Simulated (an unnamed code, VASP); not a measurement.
# SnTeSe: VASP beside the unnamed code, part 2 of 2

Aim: how closely do two programs agree when they are given the same cell, functional and k mesh? The cell is taken from a series of runs on this material, whose earlier steps may have relaxed, scaled, displaced or heated it; both programs get it as it stands.

VASP 6.6.1 and the unnamed code.

So far: The starting structure; the unnamed code: zone-centre phonons, PBE.

### Step 3. VASP: zone-centre phonons, PBE

Level of this step: PBE; plane waves and PAW (Sn_d, Se, Te) (VASP).

The same cell, functional, mesh and smearing now go to VASP, with its own data sets.

Lines of VASP's logs that name or quote its potential files are left out.

INCAR reads:

```
SYSTEM = SnTeSe
PREC = Accurate
ENCUT = 500
EDIFF = 1E-08
NELM = 120
ISMEAR = 1
SIGMA = 0.2
LREAL = .FALSE.
ALGO = Normal
GGA = PE
NBANDS = 19
LORBIT = 11
LWAVE = .FALSE.
LCHARG = .FALSE.
ISIF = 2
IBRION = 8
LASPH = .TRUE.
GGA_COMPAT = .FALSE.
NELMDL = -8
KPAR = 2
```

POSCAR reads:

```
SnTeSe
1.0
    4.0325384015      0.0000000000      0.0000000000
   -2.0162692007      3.4922806974      0.0000000000
    0.0000000000      0.0000000000     30.0000000000
Sn Se Te
1 1 1
Direct
    0.0000000000      0.0000000000      0.3351482658
    0.3333333333      0.6666666667      0.3868761186
    0.6666666667      0.3333333333      0.2746422821
```

KPOINTS reads:

```
Automatic mesh
0
Gamma
12 12 1
0 0 0
```

The projector-augmented-wave data sets are Sn_d, Se and Te (PBE family, release 64).

Launch:

```bash
> mpirun -np 2 vasp_std
```

Numbers of over 12 decimals in the logs are rounded to 6 here.

What it wrote:

```text
[banner, memory and clock lines left out]
running    2 mpi-ranks, on    1 nodes
 distrk:  each k-point on    1 cores,    2 groups
 distr:  one band on    1 cores,    1 groups

 POSCAR found type information on POSCAR SnSeTe
 POSCAR found :  3 types and       3 ions
 LDA part: xc-table for (Slater+PW92), standard interpolation
 POSCAR, INCAR and KPOINTS ok, starting setup
 FFT: planning ... GRIDC
 FFT: planning ... GRID_SOFT
 FFT: planning ... GRID
 WAVECAR not read
 entering main loop
       N       E                     dE             d eps       ncg     rms          rms(c)
DAV:   1     0.167024053461E+03    0.16702E+03   -0.99773E+03   874   0.968E+02
DAV:   2     0.712002900516E+01   -0.15990E+03   -0.15691E+03   984   0.210E+02
DAV:   3    -0.106703594328E+02   -0.17790E+02   -0.17722E+02   931   0.812E+01
DAV:   4    -0.111919076381E+02   -0.52155E+00   -0.52056E+00  1030   0.169E+01
DAV:   5    -0.112031424512E+02   -0.11235E-01   -0.11234E-01  1081   0.227E+00
DAV:   6    -0.112032643609E+02   -0.12191E-03   -0.12191E-03  1082   0.211E-01
DAV:   7    -0.112032693743E+02   -0.50134E-05   -0.50131E-05  1111   0.371E-02
DAV:   8    -0.112032694594E+02   -0.85036E-07   -0.85065E-07  1058   0.474E-03    0.562E+00
DAV:   9    -0.110170336490E+02    0.18624E+00   -0.60216E-01   948   0.629E+00    0.344E+00
DAV:  10    -0.110131535984E+02    0.38801E-02   -0.27227E-01   789   0.315E+00    0.813E-01
DAV:  11    -0.110074370585E+02    0.57165E-02   -0.56510E-02   927   0.138E+00    0.305E-01
DAV:  12    -0.110067460700E+02    0.69099E-03   -0.43385E-03   876   0.516E-01    0.207E-01
DAV:  13    -0.110067838935E+02   -0.37824E-04   -0.14894E-03   877   0.191E-01    0.751E-02
DAV:  14    -0.110067681211E+02    0.15772E-04   -0.44791E-04   909   0.101E-01    0.282E-02
[...]
DAV:  23    -0.110069761026E+02   -0.19290E-05   -0.19670E-08   813   0.744E-04    0.361E-04
DAV:  24    -0.110069777214E+02   -0.16189E-05   -0.46549E-08   766   0.546E-04    0.158E-04
DAV:  25    -0.110069783895E+02   -0.66805E-06   -0.33170E-09   779   0.239E-04    0.178E-04
DAV:  26    -0.110069789162E+02   -0.52672E-06   -0.38829E-09   648   0.182E-04    0.555E-05
DAV:  27    -0.110069791085E+02   -0.19235E-06    0.11470E-10   809   0.104E-04    0.556E-05
DAV:  28    -0.110069792032E+02   -0.94615E-07    0.66804E-10   694   0.760E-05    0.106E-05
DAV:  29    -0.110069792383E+02   -0.35184E-07    0.10548E-09   789   0.474E-05    0.137E-05
DAV:  30    -0.110069792434E+02   -0.51023E-08    0.12780E-09   664   0.168E-05
   1 F= -.11006979E+02 E0= -.11006567E+02  d E =-.123596E-02
 Linear response reoptimize wavefunctions to high precision
DAV:   1    -0.110069792486E+02   -0.51177E-08    0.12795E-09   690   0.191E-05
DAV:   2    -0.110069792485E+02    0.21828E-10    0.13087E-09   604   0.649E-06
DAV:   3    -0.110069792486E+02   -0.36380E-10    0.13145E-09   496   0.301E-06
 Linear response DOF=           6
 Linear response progress:
  Degree of freedom:   1/  6
       N       E                     dE             d eps       ncg     rms          rms(c)
RMM:   1    -0.210085906662E+00   -0.21009E+00    0.61152E-01  3328   0.125E+01
RMM:   2    -0.215490240029E+00   -0.54043E-02   -0.14464E-02  5102   0.864E-01    0.785E-02
RMM:   3    -0.215397583147E+00    0.92657E-04   -0.12226E-03  5557   0.241E-01    0.411E-02
RMM:   4    -0.215181277510E+00    0.21631E-03   -0.12416E-04  5734   0.781E-02    0.201E-02
RMM:   5    -0.215064996002E+00    0.11628E-03   -0.21255E-05  5549   0.329E-02    0.523E-03
RMM:   6    -0.215064892379E+00    0.10362E-06   -0.26900E-06  6226   0.125E-02    0.268E-03
RMM:   7    -0.215073008389E+00   -0.81160E-05   -0.43872E-07  6048   0.487E-03    0.251E-04
RMM:   8    -0.215073152237E+00   -0.14385E-06   -0.11888E-07  6362   0.197E-03    0.251E-04
RMM:   9    -0.215074702123E+00   -0.15499E-05   -0.63446E-08  6091   0.862E-04    0.394E-05
RMM:  10    -0.215074748025E+00   -0.45902E-07   -0.97628E-09  6535   0.392E-04    0.142E-05
RMM:  11    -0.215074698321E+00    0.49704E-07   -0.12202E-08  6289   0.190E-04    0.108E-05
RMM:  12    -0.215074680969E+00    0.17352E-07   -0.19770E-09  6354   0.988E-05    0.447E-06
RMM:  13    -0.215074659504E+00    0.21465E-07   -0.52976E-09  6373   0.531E-05    0.288E-06
RMM:  14    -0.215074631258E+00    0.28246E-07   -0.26554E-09  6276   0.303E-05    0.191E-06
RMM:  15    -0.215074625374E+00    0.58846E-08   -0.13809E-09  5791   0.182E-05    0.196E-06
 first order change of Fermi-energy  -0.32928E-04
 force on displaced ion       1 direction 1 :  -3.122  -0.000  -0.000
 Linear response progress:
  Degree of freedom:   2/  6
       N       E                     dE             d eps       ncg     rms          rms(c)
RMM:   1    -0.234235519997E+00   -0.23424E+00    0.61956E-01   859   0.127E+01
RMM:   2    -0.238667699251E+00   -0.44322E-02   -0.16359E-02  1313   0.878E-01    0.114E-01
RMM:   3    -0.237830307964E+00    0.83739E-03   -0.16313E-03  1475   0.261E-01    0.725E-02
RMM:   4    -0.237491076792E+00    0.33923E-03   -0.21842E-04  1414   0.972E-02    0.428E-02
RMM:   5    -0.237089530727E+00    0.40155E-03   -0.79831E-05  1436   0.580E-02    0.130E-02
RMM:   6    -0.237065954777E+00    0.23576E-04   -0.10765E-05  1552   0.220E-02    0.685E-03
RMM:   7    -0.237123790908E+00   -0.57836E-04   -0.24682E-06  1508   0.976E-03    0.150E-03
[...]
RMM:  18    -0.237125456595E+00   -0.32453E-08    0.11584E-08  1521   0.158E-05    0.247E-06
 first order change of Fermi-energy   0.12664E+01
 force on displaced ion       1 direction 3 :   0.000   0.000 -10.325
 Linear response progress:
  Degree of freedom:   3/  6
       N       E                     dE             d eps       ncg     rms          rms(c)
RMM:   1    -0.805850132225E-01   -0.80585E-01    0.82317E-02  6429   0.136E+00
RMM:   2    -0.798017860462E-01    0.78323E-03   -0.27317E-03  4777   0.264E-01    0.842E-02
RMM:   3    -0.799857061934E-01   -0.18392E-03   -0.18204E-04  5375   0.758E-02    0.442E-02
RMM:   4    -0.802569535886E-01   -0.27125E-03   -0.56757E-05  5444   0.429E-02    0.718E-03
RMM:   5    -0.802786505754E-01   -0.21697E-04   -0.49762E-06  5884   0.135E-02    0.349E-03
RMM:   6    -0.802735119851E-01    0.51386E-05   -0.38986E-07  5741   0.344E-03    0.119E-03
RMM:   7    -0.802786701276E-01   -0.51581E-05   -0.10594E-07  5794   0.126E-03    0.409E-04
RMM:   8    -0.802801254698E-01   -0.14553E-05    0.43123E-08  5833   0.481E-04    0.654E-05
RMM:   9    -0.802800502498E-01    0.75220E-07    0.11768E-07  6199   0.176E-04    0.185E-05
RMM:  10    -0.802800031551E-01    0.47095E-07   -0.60063E-08  6274   0.559E-05    0.840E-06
RMM:  11    -0.802800239092E-01   -0.20754E-07   -0.25581E-08  5906   0.189E-05    0.496E-06
RMM:  12    -0.802800597044E-01   -0.35795E-07    0.82029E-09  5774   0.923E-06    0.203E-06
RMM:  13    -0.802800581551E-01    0.15493E-08    0.35220E-09  5401   0.361E-06    0.582E-07
 first order change of Fermi-energy   0.56721E-04
 force on displaced ion       2 direction 1 :  -2.083  -0.001  -0.000
 Linear response progress:
  Degree of freedom:   4/  6
       N       E                     dE             d eps       ncg     rms          rms(c)
RMM:   1    -0.111380788632E+00   -0.11138E+00    0.82794E-02  1607   0.140E+00
RMM:   2    -0.109867772834E+00    0.15130E-02   -0.25438E-03  1301   0.242E-01    0.792E-02
RMM:   3    -0.109642416619E+00    0.22536E-03   -0.24056E-04  1406   0.819E-02    0.414E-02
RMM:   4    -0.109601944723E+00    0.40472E-04   -0.57296E-05  1329   0.388E-02    0.251E-02
RMM:   5    -0.109579812545E+00    0.22132E-04   -0.31937E-05  1401   0.310E-02    0.866E-03
RMM:   6    -0.109575734831E+00    0.40777E-05   -0.25870E-06  1465   0.995E-03    0.383E-03
RMM:   7    -0.109574710861E+00    0.10240E-05   -0.48329E-07  1379   0.371E-03    0.913E-04
RMM:   8    -0.109576754864E+00   -0.20440E-05   -0.42597E-08  1358   0.143E-03    0.386E-04
RMM:   9    -0.109578394927E+00   -0.16401E-05   -0.45466E-08  1440   0.833E-04    0.172E-04
RMM:  10    -0.109579796814E+00   -0.14019E-05   -0.65771E-08  1443   0.587E-04    0.853E-05
RMM:  11    -0.109581304936E+00   -0.15081E-05   -0.16759E-07  1377   0.457E-04    0.609E-05
RMM:  12    -0.109582051420E+00   -0.74648E-06    0.86463E-08  1441   0.282E-04    0.287E-05
RMM:  13    -0.109582050988E+00    0.43218E-09    0.20317E-07  1558   0.102E-04    0.195E-05
RMM:  14    -0.109582051232E+00   -0.24414E-09    0.19335E-08  1434   0.911E-05    0.106E-05
 first order change of Fermi-energy  -0.24274E+00
 force on displaced ion       2 direction 3 :  -0.000   0.000  -7.130
 Linear response progress:
  Degree of freedom:   5/  6
       N       E                     dE             d eps       ncg     rms          rms(c)
RMM:   1    -0.439753234359E-01   -0.43975E-01    0.31891E-02  6338   0.888E-01
RMM:   2    -0.437260583572E-01    0.24927E-03   -0.20637E-03  5004   0.234E-01    0.613E-02
RMM:   3    -0.438456698357E-01   -0.11961E-03   -0.14253E-04  5470   0.692E-02    0.413E-02
RMM:   4    -0.439749681779E-01   -0.12930E-03   -0.19725E-05  5559   0.283E-02    0.126E-02
RMM:   5    -0.440267143265E-01   -0.51746E-04   -0.20836E-06  5878   0.101E-02    0.297E-03
RMM:   6    -0.440278324206E-01   -0.11181E-05   -0.39481E-07  5611   0.360E-03    0.465E-04
RMM:   7    -0.440294120903E-01   -0.15797E-05   -0.75545E-08  5916   0.969E-04    0.230E-04
RMM:   8    -0.440300950025E-01   -0.68291E-06   -0.79730E-08  5611   0.372E-04    0.393E-05
RMM:   9    -0.440301265744E-01   -0.31572E-07    0.11003E-07  6371   0.117E-04    0.199E-05
RMM:  10    -0.440300995404E-01    0.27034E-07   -0.51524E-08  5872   0.394E-05    0.817E-06
RMM:  11    -0.440301086325E-01   -0.90921E-08   -0.35660E-08  5479   0.189E-05    0.349E-06
 first order change of Fermi-energy  -0.34991E-04
 force on displaced ion       3 direction 1 :  -1.812  -0.000   0.000
 Linear response progress:
  Degree of freedom:   6/  6
       N       E                     dE             d eps       ncg     rms          rms(c)
RMM:   1    -0.751471543788E-01   -0.75147E-01    0.45511E-02  1613   0.993E-01
RMM:   2    -0.745481639753E-01    0.59899E-03   -0.21174E-03  1376   0.220E-01    0.901E-02
RMM:   3    -0.743913274737E-01    0.15684E-03   -0.20397E-04  1343   0.754E-02    0.582E-02
RMM:   4    -0.744465973970E-01   -0.55270E-04   -0.50262E-05  1323   0.353E-02    0.329E-02
RMM:   5    -0.744303695912E-01    0.16228E-04   -0.12827E-05  1401   0.204E-02    0.111E-02
RMM:   6    -0.744294332636E-01    0.93633E-06   -0.11060E-06  1356   0.694E-03    0.705E-03
RMM:   7    -0.744288122646E-01    0.62100E-06   -0.41547E-07  1398   0.408E-03    0.144E-03
RMM:   8    -0.744298288591E-01   -0.10166E-05   -0.40748E-08  1470   0.121E-03    0.519E-04
RMM:   9    -0.744320540587E-01   -0.22252E-05   -0.57510E-08  1419   0.790E-04    0.333E-04
RMM:  10    -0.744331196613E-01   -0.10656E-05   -0.53318E-08  1500   0.352E-04    0.185E-04
RMM:  11    -0.744346712126E-01   -0.15516E-05   -0.15085E-07  1454   0.481E-04    0.110E-04
RMM:  12    -0.744346781056E-01   -0.68929E-08   -0.72463E-07  1512   0.139E-04    0.420E-05
RMM:  13    -0.744350170135E-01   -0.33891E-06   -0.17653E-07  1465   0.181E-04    0.206E-05
RMM:  14    -0.744350463894E-01   -0.29376E-07    0.62721E-08  1399   0.750E-05    0.238E-05
RMM:  15    -0.744350305939E-01    0.15796E-07   -0.40769E-08  1476   0.865E-05    0.179E-05
RMM:  16    -0.744350537358E-01   -0.23142E-07    0.31806E-08  1474   0.253E-05    0.101E-05
RMM:  17    -0.744350788693E-01   -0.25133E-07   -0.49900E-08  1436   0.318E-05    0.370E-06
RMM:  18    -0.744350916574E-01   -0.12788E-07    0.64716E-08  1436   0.145E-05    0.241E-06
RMM:  19    -0.744350914328E-01    0.22454E-09   -0.19121E-09  1350   0.101E-05    0.282E-06
 first order change of Fermi-energy  -0.10243E+01
 force on displaced ion       3 direction 3 :   0.000  -0.000  -5.156
 Linear response finished
```

Parts of OUTCAR (step 3):

```text
ion  position               nearest neighbor table
   1  0.000  0.000  0.335-   2 2.80   2 2.80   2 2.80   3 2.95   3 2.95   3 2.95
   2  0.333  0.667  0.387-   1 2.80   1 2.80   1 2.80
   3  0.667  0.333  0.275-   1 2.95   1 2.95   1 2.95

  LATTYP: Found a hexagonal cell.
 ALAT       =     4.0325384015
 C/A-ratio  =     7.4394827806

 Subroutine GETGRP returns: Found  6 space group operations
 (whereof  6 operations were pure point group operations)

The static configuration has the point symmetry C_3v.

 Found     19 irreducible k-points:

   k-points           NKPTS =     19   k-points in BZ     NKDIM =     19   number of bands    NBANDS=     19

   dimension x,y,z NGX =    30 NGY =   30 NGZ =  224
   dimension x,y,z NGXF=    60 NGYF=   60 NGZF=  448

   ENCUT  =  500.0 eV  36.75 Ry    6.06 a.u.   7.35  7.35 54.70*2*pi/ulx,y,z

   NELECT =      26.0000    total number of electrons

 k-points in reciprocal lattice and weights: Automatic mesh
   0.00000000  0.00000000  0.00000000       0.007
   0.08333333  0.00000000  0.00000000       0.042
   0.16666667  0.00000000  0.00000000       0.042
   0.25000000  0.00000000  0.00000000       0.042
   0.33333333  0.00000000  0.00000000       0.042
   0.41666667  0.00000000  0.00000000       0.042
   0.50000000  0.00000000  0.00000000       0.021
   0.08333333  0.08333333  0.00000000       0.042
   0.16666667  0.08333333  0.00000000       0.083
[...]
0.33333333  0.25000000  0.00000000       0.083
   0.33333333  0.33333333  0.00000000       0.014

 average (electrostatic) potential at core
       1-110.3692       2 -61.1461       3 -97.0318

  Total       -0.4670048     -0.4670048      0.0281966     -0.0000000     -0.0000000      0.0000000
  in kB       -1.7710182     -1.7710182      0.1069297     -0.0000000     -0.0000000      0.0000000
  external PRESSURE =      -1.1450356 kB  Pullay stress =       0.0000000 kB

  energy-cutoff  :      500.00
  volume of cell :      422.48
      direct lattice vectors                 reciprocal lattice vectors
     4.032538402  0.000000000  0.000000000     0.247982759  0.143172913  0.000000000
    -2.016269201  3.492280697  0.000000000     0.000000000  0.286345826  0.000000000
     0.000000000  0.000000000 30.000000000     0.000000000  0.000000000  0.033333333

 POSITION                                       TOTAL-FORCE (eV/Angst)
 -----------------------------------------------------------------------------------
      0.00000      0.00000     10.05445        -0.000000      0.000000     -0.007145
     -0.00000      2.32819     11.60628         0.000000     -0.000000      0.015700
      2.01627      1.16409      8.23927        -0.000000     -0.000000     -0.008555
 -----------------------------------------------------------------------------------
    total drift:                                0.000000      0.000000     -0.000378

 Eigenvectors and eigenvalues of the dynamical matrix
 ----------------------------------------------------

   1 f  =    6.149237 THz    38.636795 2PiTHz  205.116462 cm-1    25.431189 meV
             X         Y         Z           dx          dy          dz
      0.000000  0.000000 10.054448    -0.000000   -0.000000   -0.715482
     -0.000000  2.328187 11.606284    -0.000000   -0.000000    0.681555
      2.016269  1.164094  8.239268     0.000000    0.000000    0.153519

   2 f  =    3.923064 THz    24.649339 2PiTHz  130.859333 cm-1    16.224482 meV
             X         Y         Z           dx          dy          dz
      0.000000  0.000000 10.054448    -0.000000    0.000000    0.351437
     -0.000000  2.328187 11.606284     0.000000   -0.000000    0.541032
      2.016269  1.164094  8.239268     0.000000   -0.000000   -0.764052

   3 f  =    3.324220 THz    20.886692 2PiTHz  110.884053 cm-1    13.747864 meV
             X         Y         Z           dx          dy          dz
      0.000000  0.000000 10.054448     0.650568    0.337104   -0.000000
     -0.000000  2.328187 11.606284    -0.576859   -0.298910    0.000000
      2.016269  1.164094  8.239268    -0.179801   -0.093167   -0.000000

   4 f  =    3.324220 THz    20.886692 2PiTHz  110.884053 cm-1    13.747864 meV
             X         Y         Z           dx          dy          dz
      0.000000  0.000000 10.054448    -0.337104    0.650568   -0.000000
     -0.000000  2.328187 11.606284     0.298910   -0.576859   -0.000000
      2.016269  1.164094  8.239268     0.093167   -0.179801    0.000000

   5 f  =    2.301095 THz    14.458208 2PiTHz   76.756274 cm-1     9.516561 meV
             X         Y         Z           dx          dy          dz
      0.000000  0.000000 10.054448     0.271585    0.140726   -0.000000
     -0.000000  2.328187 11.606284     0.515180    0.266949    0.000000
      2.016269  1.164094  8.239268    -0.670198   -0.347275   -0.000000

   6 f  =    2.301095 THz    14.458208 2PiTHz   76.756274 cm-1     9.516561 meV
             X         Y         Z           dx          dy          dz
      0.000000  0.000000 10.054448    -0.140726    0.271585    0.000000
     -0.000000  2.328187 11.606284    -0.266949    0.515180    0.000000
      2.016269  1.164094  8.239268     0.347275   -0.670198    0.000000

   7 f/i=    0.002151 THz     0.013512 2PiTHz    0.071733 cm-1     0.008894 meV
             X         Y         Z           dx          dy          dz
      0.000000  0.000000 10.054448    -0.000000    0.000000   -0.603802
     -0.000000  2.328187 11.606284    -0.000000    0.000000   -0.492714
      2.016269  1.164094  8.239268    -0.000000    0.000000   -0.626623

   8 f/i=    0.015074 THz     0.094712 2PiTHz    0.502810 cm-1     0.062340 meV
             X         Y         Z           dx          dy          dz
      0.000000  0.000000 10.054448    -0.160075    0.586461    0.000000
     -0.000000  2.328187 11.606284    -0.129325    0.473802    0.000000
      2.016269  1.164094  8.239268    -0.164279    0.601862    0.000000

   9 f/i=    0.015074 THz     0.094712 2PiTHz    0.502810 cm-1     0.062340 meV
             X         Y         Z           dx          dy          dz
      0.000000  0.000000 10.054448    -0.586461   -0.160075    0.000000
     -0.000000  2.328187 11.606284    -0.473802   -0.129325    0.000000
      2.016269  1.164094  8.239268    -0.601862   -0.164279    0.000000

 ELASTIC MODULI CONTR FROM IONIC RELAXATION (kBar)
 Direction    XX          YY          ZZ          XY          YZ          ZX
 --------------------------------------------------------------------------------
 XX         -45.0207    -25.5051    -69.6534     -0.0000      9.9283      0.0000
 YY         -25.5051    -45.0207    -69.6534     -0.0000     -9.9283     -0.0000
 ZZ         -69.6534    -69.6534   -148.1604     -0.0000      0.0000      0.0000
 XY          -0.0000     -0.0000     -0.0000     -9.7578     -0.0000     19.0331
 YZ           9.9283     -9.9283      0.0000     -0.0000    -24.2216     -0.0000
 ZX           0.0000     -0.0000      0.0000     19.0331     -0.0000    -71.2377
 --------------------------------------------------------------------------------
```

### Step 4. Differences

Known differences besides the potentials themselves: the unnamed code cuts the interaction across the vacuum, VASP repeats the sheet without a dipole correction; the data sets hold 46 valence electrons in the unnamed code (on its PAW soft_1 files) and 26 in VASP; the cutoff is 420 eV in the unnamed code and 500 eV in VASP. Total energies have different zeros and are not compared.

Compared:

```csv
quantity,unnamed code,VASP,difference
optical mode 1 to 2 (cm⁻¹),76.8,76.8,+0.06 %
optical mode 3 to 4 (cm⁻¹),111.3,110.9,+0.42 %
optical mode 5 (cm⁻¹),130.5,130.9,-0.27 %
optical mode 6 (cm⁻¹),204.7,205.1,-0.21 %
```

Modes are paired by rising frequency, not by their patterns, so a pair may set unlike modes beside each other; they are those without the splitting of longitudinal modes. Where the cell holds vacuum, a pressure given here is an average over it and none of the material.

### Step 5. What came out

| Item | Value |
| --- | --- |
| r.m.s. difference of the optical zone-centre modes, each program's sorted by frequency (zone-centre phonons, PBE) | 0.36 cm⁻¹ |

**Reading.** The r.m.s. difference of the optical zone-centre modes, each program's sorted by frequency is 0.36 cm⁻¹ (zone-centre phonons, PBE). The data sets hold unlike numbers of valence electrons (46 in the unnamed code and 26 in VASP), so part of the differences may come from the potentials. Such differences can come from data sets, numerical settings and the points named under the comparisons, not from the functional's error against experiment.

[Lines on the potential files, build, host, timing and source positions are cut from VASP's logs without a mark.]

[Logs are printed without paths, hosts, clocks, repeated set-up lines and the standing remarks that a program may print on its own settings, such as how far it seeks lower states.]

[Hosts, paths, dates, database ids (printed as entryN), source tags and the programs' standing remarks are cut or masked in the printed files.]

[VASP runs that did not converge can be left out without a line of their own.]
